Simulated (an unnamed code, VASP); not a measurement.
# TlNiF4 in VASP and in the unnamed code

```
CELL_PARAMETERS angstrom
3.59031 0.00000 0.00000
0.00000 3.59031 0.00000
0.00000 0.00000 6.31019
ATOMIC_POSITIONS crystal
Tl 0.50000 0.50000 0.50000
Ni 0.00000 0.00000 0.00000
F 0.50000 0.00000 0.00000
F 0.00000 0.50000 0.00000
F 0.00000 0.00000 0.27370
F 0.00000 0.00000 0.72630
```

Alike in both runs: task single point; functional PBE; k mesh 9 × 9 × 6; no spin polarisation.

|  | VASP | unnamed code |
| --- | --- | --- |
| version | VASP 6.6.1 | unnamed code |
| potentials or method | VASP PAW PBE potentials, release 64 (Tl_d, Ni, F) | PAW plane waves |
| plane-wave cutoff (eV) | 520 | 420 |
| occupations | fermi-dirac, width 0.1 eV | fermi-dirac |
| valence electrons in the cell | 51 | 59 |

The unnamed code gave:

| Item | Value |
| --- | --- |
| pressure (GPa) | 16.5 |
| largest component of the traceless stress (GPa) | 0.18 |
| rms of the force components (eV/Å) | 0.793 |

Question: Estimate VASP's values.

Answer: Pressure (GPa): 16.6; largest component of the traceless stress (GPa): 0.48; rms of the force components (eV/Å): 0.830.

Atom by atom the forces differ by 0.038 eV/Å (rms over components). The two sets of potentials don't hold the same shells in valence.

Caveats: so large a pressure means that the cell lies far from this level's equilibrium, or that cutoff or potentials fall short (VASP); an odd number of electrons without spin polarisation forces a metal; a magnetic or distorted state may lie lower; the run has no spin polarisation; semilocal functionals often make such compounds metallic where correlation or magnetic order opens a gap, which also shifts bond lengths. Spin polarisation is off, so any magnetic state and its effect on volume and gap are missing. With open d or f shells a metallic result of PBE can be an artefact of self-interaction; +U or a hybrid may open a gap.
